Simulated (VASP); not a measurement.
Method: PBEsol GGA, VASP's PBE PAW potentials (set 64) (plane waves; VASP).

The input files of a VASP run:

### KPOINTS
```
Automatic
0
G
9 9 6
```

**INCAR**
```
ALGO = Normal
EDIFF = 1E-6
EDIFFG = -0.01
ENCUT = 620
GGA = PS
IBRION = 2
ISIF = 3
ISMEAR = 0
LASPH = T
LATTICE_CONSTRAINTS = .FALSE. .FALSE. .TRUE.
LCHARG = F
LREAL = F
LWAVE = F
NELM = 100
NSW = 30
PREC = Accurate
SIGMA = 0.05
SYSTEM = C
```

File POSCAR:
```
C
1
    2.5403156900     0.0000000000     0.0000000000
    0.0000000000     2.5403156900     0.0000000000
    0.0000000000     0.0000000000     3.5277994008
C
4
Direct
  0.0000000000   0.0000000000   0.0000000000
  0.5000000000   0.0000000000   0.2500000000
  0.5000000000   0.5000000000   0.5000000000
  0.0000000000   0.5000000000   0.7500000000
```

POTCAR, in this order: C (PBE.64 set). Program: vasp_std.

What VASP printed:

**OSZICAR**
```
       N       E                     dE             d eps       ncg     rms          rms(c)
DAV:   1     0.386801261347E+02    0.38680E+02   -0.98650E+03  1440   0.152E+03
DAV:   2    -0.372885515545E+02   -0.75969E+02   -0.70403E+02  2124   0.230E+02
DAV:   3    -0.397801867218E+02   -0.24916E+01   -0.24800E+01  1876   0.405E+01
DAV:   4    -0.398009634485E+02   -0.20777E-01   -0.20747E-01  1816   0.413E+00
DAV:   5    -0.398013239353E+02   -0.36049E-03   -0.36037E-03  1792   0.488E-01    0.782E+00
DAV:   6    -0.388306125955E+02    0.97071E+00   -0.63893E-01  1632   0.632E+00    0.461E+00
DAV:   7    -0.384918620452E+02    0.33875E+00   -0.73215E-01  1624   0.693E+00    0.943E-01
DAV:   8    -0.384926036470E+02   -0.74160E-03   -0.13593E-02  1772   0.991E-01    0.360E-02
DAV:   9    -0.384926436790E+02   -0.40032E-04   -0.12989E-04  1760   0.106E-01    0.231E-02
DAV:  10    -0.384926606697E+02   -0.16991E-04   -0.13185E-05  1748   0.373E-02    0.322E-03
DAV:  11    -0.384926603127E+02    0.35701E-06   -0.58578E-07  1280   0.618E-03
   1 F= -.38492660E+02 E0= -.38492660E+02  d E =-.384927E+02
       N       E                     dE             d eps       ncg     rms          rms(c)
DAV:   1    -0.384939270040E+02   -0.12663E-02   -0.11996E-01  1580   0.353E+00    0.197E-01
DAV:   2    -0.384935906537E+02    0.33635E-03   -0.21900E-03  1792   0.427E-01    0.116E-01
DAV:   3    -0.384933766991E+02    0.21395E-03   -0.44183E-04  1660   0.171E-01    0.179E-02
DAV:   4    -0.384933760706E+02    0.62844E-06   -0.65470E-06  1768   0.231E-02
   2 F= -.38493376E+02 E0= -.38493376E+02  d E =-.715758E-03
       N       E                     dE             d eps       ncg     rms          rms(c)
DAV:   1    -0.384944198904E+02   -0.10432E-02   -0.22039E-02  1580   0.152E+00    0.849E-02
DAV:   2    -0.384943591918E+02    0.60699E-04   -0.40229E-04  1800   0.184E-01    0.500E-02
DAV:   3    -0.384943214910E+02    0.37701E-04   -0.80019E-05  1644   0.726E-02    0.746E-03
DAV:   4    -0.384943215704E+02   -0.79396E-07   -0.10538E-06  1232   0.985E-03
   3 F= -.38494322E+02 E0= -.38494322E+02  d E =-.166126E-02
```

OUTCAR:
```
------------------------ aborting loop because EDIFF is reached ----------------------------------------
  FORCE on cell =-STRESS in cart. coord.  units (eV):
  Direction    XX          YY          ZZ          XY          YZ          ZX
  --------------------------------------------------------------------------------------
  Total       -1.7182937     -1.7182937      0.0027885      0.0000000      0.0000000      0.0000000
  in kB     -120.3525027   -120.3525027      0.1953115      0.0000000      0.0000000      0.0000000
  external PRESSURE =     -80.1698980 kB  Pullay stress =       0.0000000 kB
  volume of cell :       22.87
      direct lattice vectors                 reciprocal lattice vectors
     2.540315690  0.000000000  0.000000000     0.393651861  0.000000000  0.000000000
     0.000000000  2.540315690  0.000000000     0.000000000  0.393651861  0.000000000
     0.000000000  0.000000000  3.544683511     0.000000000  0.000000000  0.282112633
 POSITION                                       TOTAL-FORCE (eV/Angst)
 -----------------------------------------------------------------------------------
      0.00000      0.00000      0.00000         0.000000      0.000000      0.000000
      1.27016      0.00000      0.88617        -0.000000     -0.000000     -0.000000
      1.27016      1.27016      1.77234         0.000000      0.000000      0.000000
      0.00000      1.27016      2.65851        -0.000000     -0.000000      0.000000
 -----------------------------------------------------------------------------------
    total drift:                                0.000000      0.000000     -0.000000
  FREE ENERGIE OF THE ION-ELECTRON SYSTEM (eV)
  ---------------------------------------------------
  free  energy   TOTEN  =       -38.4943215704 eV

  energy  without entropy=      -38.4943215704  energy(sigma->0) =      -38.49432157

 reached required accuracy - stopping structural energy minimisation
```
(Selected blocks of OUTCAR.)

File CONTCAR:
```
C
   1.00000000000000
     2.5403156899999999    0.0000000000000000    0.0000000000000000
     0.0000000000000000    2.5403156899999999    0.0000000000000000
     0.0000000000000000    0.0000000000000000    3.5446835113006117
  C
     4
Direct
     0.0000000000000000    0.0000000000000000    0.0000000000000000
     0.5000000000000000    0.0000000000000000    0.2500000000000000
     0.5000000000000000    0.5000000000000000    0.5000000000000000
     0.0000000000000000    0.5000000000000000    0.7500000000000000
```

The compound is C in the diamond structure. This cell is a film held at an in-plane strain of +1 % and +1 %. Symmetry was kept, so distortions that lower it aren't found.
